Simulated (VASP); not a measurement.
# GaSiTe2 (P-1) in VASP: single point with r2SCAN

Aim: the single point of GaSiTe2 with r2SCAN.

Program: VASP 6.6.1. These are calculated values, not measurements. Logs are shortened: lines on timing, memory, paths and dates and some standing lists are left out, and cuts for length are marked.

## Step 1: The structure

The typed cell holds 8 atoms: a = 7.016 Å, b = 7.073 Å, c = 6.967 Å, α = 110.72°, β = 124.63°, γ = 56.04°.

The cell was built by a generator and needn't be a form met in nature.

## Step 2: Single point, r2SCAN

Input file POSCAR:

```
GaSiTe2
1.0
   -0.0070311239     -0.3685217454      7.0064963574
    4.0327613863     -4.4587641455      3.7263550458
    3.9480726179      4.3620743851     -3.7318494019
Ga Te Si
2 4 2
Direct
    0.7503922372      0.5101554090      0.5156028046
    0.2548373800      0.4700647303      0.4786456695
    0.6882324979      0.4827779960      0.8485534733
    0.1880555674      0.1481422526      0.5124460307
    0.3169980332      0.4974440468      0.1456976265
    0.8171731275      0.8320785836      0.4818004638
    0.4423398999      0.8827709310      0.0340197087
    0.5628832569      1.0974520507      0.9602262229
```

Input file INCAR.step1:

```
SYSTEM = GaSiTe2
  PREC = Accurate
  ENCUT = 520
  ISMEAR = 0
  SIGMA = 0.1076
  LREAL = .FALSE.
  LASPH = .TRUE.
  NELM = 100
  NBANDS = 39
  GGA = PE
  ALGO = Normal
  EDIFF = 1E-4
  LWAVE = .TRUE.
  LCHARG = .FALSE.
```

Input file INCAR.step2:

```
SYSTEM = GaSiTe2
  PREC = Accurate
  ENCUT = 520
  EDIFF = 1E-7
  ISMEAR = 0
  SIGMA = 0.1076
  LREAL = .FALSE.
  LASPH = .TRUE.
  NELM = 100
  ALGO = Normal
  ISIF = 2
  LWAVE = .FALSE.
  LCHARG = .FALSE.
  METAGGA = R2SCAN
  LMIXTAU = .TRUE.
  NBANDS = 39
  ISTART = 1
```

Input file KPOINTS:

```
Automatic mesh
0
Gamma
  4 3 3
  0 0.5 0.5
```

Potentials or basis: VASP PAW PBE potentials, release 64 (Ga_d, Te, Si).

On the command line:

```sh
$ cat potpaw_PBE.64/Ga_d/POTCAR potpaw_PBE.64/Te/POTCAR potpaw_PBE.64/Si/POTCAR > POTCAR
$ cp INCAR.step1 INCAR
$ mpirun -np 1 vasp_std > vasp.out
$ cp INCAR.step2 INCAR
$ mpirun -np 1 vasp_std > vasp.out
```

OUTCAR:

```text
SYSTEM = GaSiTe2
   PREC = Accurate
   ENCUT = 520
   EDIFF = 1E-7
   ISMEAR = 0
   LREAL = .FALSE.
   LASPH = .TRUE.
   NELM = 100
   ISIF = 2
   METAGGA = R2SCAN
   ISTART = 1

 ion  position               nearest neighbor table
   1  0.750  0.510  0.516-   5 2.67   6 2.68   3 2.68   4 2.69
   2  0.255  0.470  0.479-   3 2.67   4 2.68   5 2.68   6 2.69
   3  0.688  0.483  0.849-   2 2.67   7 2.67   1 2.68
   4  0.188  0.148  0.512-   2 2.68   8 2.68   1 2.69
   5  0.317  0.497  0.146-   1 2.67   8 2.67   2 2.68
   6  0.817  0.832  0.482-   1 2.68   7 2.68   2 2.69
   7  0.442  0.883  0.034-   8 2.40   3 2.67   6 2.68
   8  0.563  0.097  0.960-   7 2.40   5 2.67   4 2.68

  LATTYP: Found a triclinic cell.
 ALAT       =     6.6188619446
 B/A-ratio  =     1.2058601087
 C/A-ratio  =     1.0600288754
 COS(alpha) =     0.0010531974
 COS(beta)  =     0.4630436872
 COS(gamma) =     0.6181279817

  Lattice vectors:

 A1 = (  -4.0397925102,   4.0902424001,   3.2801413116)
 A2 = (  -7.9808340042,   0.0966897604,   0.0054943561)
 A3 = (  -0.0070311239,  -0.3685217454,   7.0064963574)

Analysis of symmetry for initial positions (statically):
=====================================================================
 Subroutine PRICEL returns:
 Original cell was already a primitive cell.

 Routine SETGRP: Setting up the symmetry group for a
 triclinic supercell.

 Subroutine GETGRP returns: Found  2 space group operations
 (whereof  1 operations were pure point group operations)
 out of a pool of  2 trial point group operations.

The static configuration has the point symmetry C_1 .
 The point group associated with its full space group is S_2 .

Analysis of symmetry for dynamics (positions and initial velocities):
=====================================================================
 Subroutine PRICEL returns:
 Original cell was already a primitive cell.

 Routine SETGRP: Setting up the symmetry group for a
 triclinic supercell.

 Subroutine GETGRP returns: Found  2 space group operations
 (whereof  1 operations were pure point group operations)
 out of a pool of  2 trial point group operations.

The dynamic configuration has the point symmetry C_1 .
 The point group associated with its full space group is S_2 .

 Subroutine INISYM returns: Found  2 space group operations
 (whereof  1 operations are pure point group operations),
 and found     1 'primitive' translations

----------------------------------------------------------------------------------------

                                     Primitive cell

  volume of cell :     235.6213

  direct lattice vectors                    reciprocal lattice vectors
    -0.007031124 -0.368521745  7.006496357     0.001633123  0.126311096  0.149369930
     4.032761386 -4.458764145  3.726355046     0.123875034 -0.117289579 -0.006044787
     3.948072618  4.362074385 -3.731849402     0.126758820  0.120030465  0.006440465

  length of vectors
     7.016184784  7.073150927  6.967185249     0.195623454  0.170699762  0.174689984

  position of ions in fractional coordinates (direct lattice)
     0.750392237  0.510155409  0.515602805
     0.254837380  0.470064730  0.478645669
     0.688232498  0.482777996  0.848553473
     0.188055567  0.148142253  0.512446031
     0.316998033  0.497444047  0.145697627
     0.817173127  0.832078584  0.481800464
     0.442339900  0.882770931  0.034019709
     0.562883257  0.097452051  0.960226223

  ion indices of the primitive-cell ions
   primitive index   ion index
                 1           1
                 2           2
                 3           3
                 4           4
                 5           5
                 6           6
                 7           7
                 8           8

----------------------------------------------------------------------------------------

 KPOINTS: Automatic mesh

Automatic generation of k-mesh.
 Grid dimensions read from file:
 generate k-points for:    4    3    3

 Generating k-lattice:

  Cartesian coordinates                     Fractional coordinates (reciprocal lattice)
     0.000408281  0.031577774  0.037342482     0.250000000  0.000000000  0.000000000
     0.041291678 -0.039096526 -0.002014929     0.000000000  0.333333333 -0.000000000
     0.042252940  0.040010155  0.002146822     0.000000000 -0.000000000  0.333333333

  Length of vectors
     0.048905864  0.056899921  0.058229995

  Shift w.r.t. Gamma in fractional coordinates (k-lattice)
     0.000000000  0.500000000  0.500000000

 Subroutine IBZKPT returns following result:
 ===========================================

 Found     19 irreducible k-points:

 Following reciprocal coordinates:
            Coordinates               Weight
  0.000000  0.166667  0.166667      2.000000
  0.250000  0.166667  0.166667      2.000000
  0.500000  0.166667  0.166667      2.000000
 -0.250000  0.166667  0.166667      2.000000
 -0.000000  0.500000  0.166667      2.000000
  0.250000  0.500000  0.166667      2.000000
[... 11 lines left out ...]
  0.250000  0.500000  0.500000      2.000000
  0.500000  0.500000  0.500000      1.000000
   k-points           NKPTS =     19   k-points in BZ     NKDIM =     19   number of bands    NBANDS=     39
   number of dos      NEDOS =    301   number of ions     NIONS =      8
   total plane-waves  NPLWV = 157464
   dimension x,y,z NGX =    54 NGY =   54 NGZ =   54
   dimension x,y,z NGXF=   108 NGYF=  108 NGZF=  108
   ions per type =               2   4   2
   NGX,Y,Z   is equivalent  to a cutoff of  12.80, 12.69, 12.89 a.u.
   NGXF,Y,Z  is equivalent  to a cutoff of  25.59, 25.38, 25.77 a.u.
 SYSTEM =  GaSiTe2
   PREC   = accura    normal or accurate (medium, high low for compatibility)
   ISTART =      1    job   : 0-new  1-cont  2-samecut
   ICHARG =      0    charge: 1-file 2-atom 10-const
   ISPIN  =      1    spin polarized calculation?
   LNONCOLLINEAR =      F non collinear calculations
   LSORBIT =      F    spin-orbit coupling
   LASPH  =      T    aspherical Exc in radial PAW
   ENCUT  =  520.0 eV  38.22 Ry    6.18 a.u.  13.05 13.15 12.95*2*pi/ulx,y,z
   NELM   =    100;   NELMIN=  2; NELMDL=  0     # of ELM steps
   EDIFF  = 0.1E-06   stopping-criterion for ELM
   LREAL  =      F    real-space projection
   EDIFFG = 0.1E-05   stopping-criterion for IOM
   NSW    =      0    number of steps for IOM
   IBRION =     -1    ionic relax: 0-MD 1-quasi-New 2-CG
   NFREE  =      0    steps in history (QN), initial steepest desc. (CG)
   ISIF   =      2    stress and relaxation
   ISYM   =      2    0-nonsym 1-usesym 2-fastsym
   POTIM  = 0.5000    time-step for ionic-motion
   TEBEG  =    0.0;   TEEND  =   0.0 temperature during run
   PSTRESS=    0.0 pullay stress
   NELECT =      58.0000    total number of electrons
   NUPDOWN=      -1.0000    fix difference up-down
   EMIN   =  10.00;   EMAX   =-10.00  energy-range for DOS
   EFERMI =   0.00;   METHOD = LEGACY
   ISMEAR =     0;   SIGMA  =   0.11  broadening in eV -4-tet -1-fermi 0-gaus
   EFERMI_NEDOS =   21; number of points for ismear=-14 and -15
   IALGO  =     38    algorithm
   IMIX   =      4    mixing-type and parameters
     AMIX     =   0.40;   BMIX     =  1.00
     AMIX_MAG =   1.60;   BMIX_MAG =  1.00
  volume/ion in A,a.u.               =      29.45       198.76
  Fermi-wavevector in a.u.,A,eV,Ry     =   1.025997  1.938853 14.322437  1.052669
  Thomas-Fermi vector in A             =   2.159866
   LORBIT       =      0    0 simple, 1 ext, 2 COOP (PROOUT), +10 PAW based schemes
   METAGGA = R2SCAN    functional components
   LHFCALC =     F    Hartree Fock is set to
   AEXX    =    0.0000 exact exchange contribution
   IVDW    =     0    specifies the selected vdW correction
   LEPSILON=     F    determine dielectric tensor
   LRPA    =     F    only Hartree local field effects (RPA)
 non-spin polarized calculation
 Gauss-broadening in eV      SIGMA  =   0.11
  energy-cutoff  :      520.00
  volume of cell :      235.62
 maximum number of plane-waves:      6361
 NGX is ok and might be reduce to    54
   NGX = 27   NGY = 27   NGZ = 25

 number of electron      58.0000004 magnetization

 Free energy of the ion-electron system (eV)
  ---------------------------------------------------
  ext. energy  EPLUGINS =         0.00000000
  ---------------------------------------------------
  free energy    TOTEN  =      -142.20630408 eV

  energy without entropy =     -142.20132927  energy(sigma->0) =     -142.20381667

 E-fermi :   5.2172     XC(G=0):  -9.4449

 val. band max:        4.8374256110   @ k =   0.2500   0.5000   0.1667
 cond. band min:       5.2281975435   @ k =   0.0000   0.5000   0.5000
 fundamental gap:      0.3907719325
 Fermi energy:         5.2171709606

 k-point     1 :       0.0000    0.1667    0.1667
  band No.  band energies     occupation
      1     -11.1627      2.00000
      2     -11.1391      2.00000
      3     -11.1025      2.00000
      4     -11.0962      2.00000
      5     -11.0677      2.00000
      6     -11.0634      2.00000
[... 31 lines left out ...]
     38       9.3863      0.00000
     39       9.8033      0.00000

 k-point     2 :       0.2500    0.1667    0.1667
  band No.  band energies     occupation
      1     -11.1554      2.00000
      2     -11.1408      2.00000
      3     -11.0974      2.00000
      4     -11.0836      2.00000
      5     -11.0739      2.00000
      6     -11.0656      2.00000
[... 703 lines left out ...]
     38       9.0021      0.00000
     39       9.2531      0.00000

 k-point    19 :       0.5000    0.5000    0.5000
  band No.  band energies     occupation
      1     -11.1460      2.00000
      2     -11.1436      2.00000
      3     -11.0886      2.00000
      4     -11.0856      2.00000
      5     -11.0747      2.00000
      6     -11.0725      2.00000
[... 31 lines left out ...]
     38       9.1271      0.00000
     39       9.7275      0.00000

------------------------ aborting loop because EDIFF is reached ----------------------------------------

  FORCE on cell =-STRESS in cart. coord.  units (eV):
  Direction    XX          YY          ZZ          XY          YZ          ZX
  --------------------------------------------------------------------------------------
  -------------------------------------------------------------------------------------
  Total        0.0387315      0.0599916      0.0342066     -0.0018143     -0.0124218      0.0029521
  in kB        0.2633665      0.4079308      0.2325980     -0.0123369     -0.0844656      0.0200738
  external PRESSURE =       0.3012985 kB  Pullay stress =       0.0000000 kB

 VOLUME and BASIS-vectors are now :
 -----------------------------------------------------------------------------
  energy-cutoff  :      520.00
  volume of cell :      235.62
      direct lattice vectors                 reciprocal lattice vectors
    -0.007031124 -0.368521745  7.006496357     0.001633123  0.126311096  0.149369930
     4.032761386 -4.458764145  3.726355046     0.123875034 -0.117289579 -0.006044787
     3.948072618  4.362074385 -3.731849402     0.126758820  0.120030465  0.006440465

 POSITION                                       TOTAL-FORCE (eV/Angst)
 -----------------------------------------------------------------------------------
      4.08770     -0.30210      5.23449        -0.000488      0.000276     -0.001040
      3.78359     -0.10193      1.75091         0.000488     -0.000276      0.001040
      5.29224      1.29523      3.45443         0.003057      0.006385     -0.000579
      2.61927      1.50549     -0.04273        -0.004803      0.004130     -0.001900
      2.57907     -1.69926      3.53098        -0.003057     -0.006385      0.000579
      5.25201     -1.90954      7.02813         0.004803     -0.004130      0.001900
      3.69121     -3.95068      6.26181         0.001562     -0.010099      0.009649
      4.18009      3.54663      0.72356        -0.001562      0.010099     -0.009649
 -----------------------------------------------------------------------------------
    total drift:                               -0.001337      0.006868      0.000957

  FREE ENERGIE OF THE ION-ELECTRON SYSTEM (eV)
  ---------------------------------------------------
  free  energy   TOTEN  =      -142.2063040820 eV

  energy  without entropy=     -142.2013292671  energy(sigma->0) =     -142.20381667
```

It took 8.7 min on 1 thread of Intel Xeon 6975P-C (Granite Rapids), shared host; peak memory 0.5 GiB.

What came out:

| Quantity | Value |
| --- | --- |
| Free energy | -142.2063 eV |
| Pressure | 0.0 GPa |
| Largest force | 0.014 eV/Å |
| Band gap on the k mesh | none (metal or under the smearing width) |

Forces in eV/Å, atoms in the order of the input:
```
Ga   0.000  0.000 -0.001
Ga   0.000  0.000  0.001
Te   0.003  0.006 -0.001
Te  -0.005  0.004 -0.002
Te  -0.003 -0.006  0.001
Te   0.005 -0.004  0.002
Si   0.002 -0.010  0.010
Si  -0.002  0.010 -0.010
```

Caveat: the k mesh is coarse (spacing up to 0.37 Å⁻¹), so the values aren't converged; the PAW data sets were made with another functional, which shifts forces and pressure a little. The run has no spin-orbit coupling, so splittings on Te are missing.
